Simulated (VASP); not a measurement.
Output of a VASP run:

**OUTCAR**
```
 ion  position               nearest neighbor table
   1  0.000  0.000  0.000-   2 2.78   2 2.78   2 2.81   2 2.81
   2  0.245  0.255  0.255-   1 2.78   1 2.78   1 2.81   1 2.81
  LATTYP: Found a face centered orthorhombic cell.
 ALAT       =     6.3145140000
 B/A-ratio  =     1.0153741048
 C/A-ratio  =     1.0497802365
 Subroutine PRICEL returns:
 Original cell was already a primitive cell.
 Subroutine GETGRP returns: Found  4 space group operations
The static configuration has the point symmetry C_2 .
 The point group associated with its full space group is C_2h.
The dynamic configuration has the point symmetry C_2 .
 Subroutine INISYM returns: Found  4 space group operations
 Subroutine IBZKPT returns following result:
 Found      1 irreducible k-points:

 Following reciprocal coordinates:
            Coordinates               Weight
  0.000000  0.000000  0.000000      1.000000
   k-points           NKPTS =      1   k-points in BZ     NKDIM =      1   number of bands    NBANDS=     18
   number of dos      NEDOS =    301   number of ions     NIONS =      2
   total plane-waves  NPLWV =  27000
   dimension x,y,z NGX =    30 NGY =   30 NGZ =   30
   dimension x,y,z NGXF=    60 NGYF=   60 NGZF=   60
   ions per type =               2
   PREC   = accura    normal or accurate (medium, high low for compatibility)
   ISTART =      0    job   : 0-new  1-cont  2-samecut
   ICHARG =      2    charge: 1-file 2-atom 10-const
   ISPIN  =      1    spin polarized calculation?
   LNONCOLLINEAR =      F non collinear calculations
   LSORBIT =      F    spin-orbit coupling
   INIWAV =      1    electr: 0-lowe 1-rand  2-diag
   ENCUT  =  400.0 eV  29.40 Ry    5.42 a.u.   7.46  7.52  7.34*2*pi/ulx,y,z
   NELM   =    100;   NELMIN=  2; NELMDL= -5     # of ELM steps
   EDIFF  = 0.1E-05   stopping-criterion for ELM
   LREAL  =      F    real-space projection
   NLSPLINE    = F    spline interpolate recip. space projectors
   LMAXMIX     =    4 max onsite mixed and CHGCAR
   VOSKOWN=      0    Vosko Wilk Nusair interpolation
   EDIFFG = 0.1E-04   stopping-criterion for IOM
   NSW    =      0    number of steps for IOM
   NBLOCK =      1;   KBLOCK =      1    inner block; outer block
   IBRION =     -1    ionic relax: 0-MD 1-quasi-New 2-CG
   NFREE  =      0    steps in history (QN), initial steepest desc. (CG)
   ISIF   =      2    stress and relaxation
   ISYM   =      2    0-nonsym 1-usesym 2-fastsym
   TEIN   =    0.0    initial temperature
   TEBEG  =    0.0;   TEEND  =   0.0 temperature during run
   SMASS  =  -3.00    Nose mass-parameter (am)
   PSTRESS=    0.0 pullay stress
   NELECT =      28.0000    total number of electrons
   EFERMI =   0.00;   METHOD = LEGACY
   ISMEAR =     0;   SIGMA  =   0.05  broadening in eV -4-tet -1-fermi 0-gaus
   IALGO  =     38    algorithm
   LDIAG  =      T    sub-space diagonalisation (order eigenvalues)
   IMIX   =      4    mixing-type and parameters
     AMIX     =   0.40;   BMIX     =  1.00
     AMIX_MAG =   1.60;   BMIX_MAG =  1.00
     AMIN     =   0.10
   GGA     = PE    functional components
   VOSKOWN =     0    Vosko Wilk Nusair interpolation
   LHFCALC =     F    Hartree Fock is set to
   LHFONE  =     F    Hartree Fock one center treatment
   AEXX    =    0.0000 exact exchange contribution
   IVDW    =     0    specifies the selected vdW correction
   LEPSILON=     F    determine dielectric tensor
   LRPA    =     F    only Hartree local field effects (RPA)
  energy-cutoff  :      400.00
  volume of cell :       67.09
      direct lattice vectors                 reciprocal lattice vectors
     0.000000000  3.157257000  3.314426000    -0.155967455  0.158365315  0.150855684
     3.205797000  0.000000000  3.314426000     0.155967455 -0.158365315  0.150855684
     3.205797000  3.157257000  0.000000000     0.155967455  0.158365315 -0.150855684
 k-point     1 :   0.0000 0.0000 0.0000  plane waves:    1227
 maximum number of plane-waves:      1227
```

OSZICAR:
```
       N       E                     dE             d eps       ncg     rms          rms(c)
DAV:   1     0.198031712534E+03    0.19803E+03   -0.13273E+04    36   0.200E+03
DAV:   2     0.262578879751E+02   -0.17177E+03   -0.16998E+03    36   0.371E+02
DAV:   3     0.825097036954E+01   -0.18007E+02   -0.17660E+02    48   0.135E+02
DAV:   4     0.753889437340E+01   -0.71208E+00   -0.70974E+00    38   0.260E+01
DAV:   5     0.751022719100E+01   -0.28667E-01   -0.28663E-01    54   0.481E+00    0.446E+00
DAV:   6     0.801507606057E+01    0.50485E+00   -0.14760E+00    38   0.811E+00    0.300E+00
DAV:   7     0.814299075333E+01    0.12791E+00   -0.11251E+00    46   0.490E+00    0.221E+00
DAV:   8     0.823020077933E+01    0.87210E-01   -0.42371E-01    38   0.446E+00    0.412E-01
DAV:   9     0.822391747315E+01   -0.62833E-02   -0.23967E-02    36   0.224E+00    0.192E-01
DAV:  10     0.822234245913E+01   -0.15750E-02   -0.21558E-03    44   0.406E-01    0.126E-01
DAV:  11     0.822117844985E+01   -0.11640E-02   -0.15695E-03    44   0.269E-01    0.264E-02
DAV:  12     0.822115694128E+01   -0.21509E-04   -0.11297E-04    40   0.957E-02    0.137E-02
DAV:  13     0.822114339154E+01   -0.13550E-04   -0.34482E-05    36   0.464E-02    0.496E-03
DAV:  14     0.822114277536E+01   -0.61618E-06   -0.35580E-06    28   0.184E-02
   1 F= 0.82211428E+01 E0= 0.82367587E+01  d E =-.312318E-01
```

### OUTCAR
```
------------------------ aborting loop because EDIFF is reached ----------------------------------------
  FORCE on cell =-STRESS in cart. coord.  units (eV):
  Direction    XX          YY          ZZ          XY          YZ          ZX
  --------------------------------------------------------------------------------------
  Total       28.3682704     19.8214000     33.1189656      0.0000000     -0.9573552      0.0000000
  in kB      677.4217931    473.3262966    790.8663025      0.0000000    -22.8612197      0.0000000
  external PRESSURE =     647.2047974 kB  Pullay stress =       0.0000000 kB
  volume of cell :       67.09
      direct lattice vectors                 reciprocal lattice vectors
     0.000000000  3.157257000  3.314426000    -0.155967455  0.158365315  0.150855684
     3.205797000  0.000000000  3.314426000     0.155967455 -0.158365315  0.150855684
     3.205797000  3.157257000  0.000000000     0.155967455  0.158365315 -0.150855684
 POSITION                                       TOTAL-FORCE (eV/Angst)
 -----------------------------------------------------------------------------------
      0.00000      0.00000      0.00000        -0.553332      0.000000      0.000000
      1.63463      1.57863      1.65721         0.553332      0.000000      0.000000
 -----------------------------------------------------------------------------------
    total drift:                               -0.000137      0.000000     -0.000000
  FREE ENERGIE OF THE ION-ELECTRON SYSTEM (eV)
  ---------------------------------------------------
  free  energy   TOTEN  =         8.2211427754 eV

  energy  without entropy=        8.2523745421  energy(sigma->0) =        8.23675866
```
(Selected blocks of OUTCAR.)

POSCAR:
```
Sn
1
    0.0000000000     3.1572570000     3.3144260000
    3.2057970000     0.0000000000     3.3144260000
    3.2057970000     3.1572570000     0.0000000000
Sn
2
Direct
  0.0000000000   0.0000000000   0.0000000000
  0.2450510000   0.2549490000   0.2549490000
```

Question: Write an INCAR and KPOINTS that could have produced this output.

Answer: This is not unique; one that fits is the input of the run itself, PBE GGA, plane waves, VASP's PBE PAW potentials (set 64).

INCAR:
```
SYSTEM = Sn
PREC = Accurate; ENCUT = 400; LREAL = .FALSE.
LASPH = .TRUE.
EDIFF = 1E-6; NELM = 100; ALGO = Normal
LMAXMIX = 4
ISMEAR = 0; SIGMA = 0.05
GGA = PE
ISIF = 2
LWAVE = .FALSE.; LCHARG = .FALSE.
```

KPOINTS:
```
kpoints
0
gamma
1 1 1
0 0 0
```

POTCAR, in this order: Sn_d (PBE.64 set). Program: vasp_std.

The compound is Sn in the diamond structure, grey tin, stable below 13 °C. The cell was not relaxed at this level: it is strained from cubic to face-centred orthorhombic, and the atoms are displaced from their ideal sites. The k-mesh is coarse (spacing up to 1.69 per Å, 2π included), with Γ alone for a two-atom cell, so the energy, forces and stress are far from converged: the positive total energy and the pressure of about 647 kB are artefacts of the mesh, not properties of grey tin. The run is one of a series of settings (KPOINTS 1×1×1 Γ-centred mesh against the base run), some of them coarse on purpose.
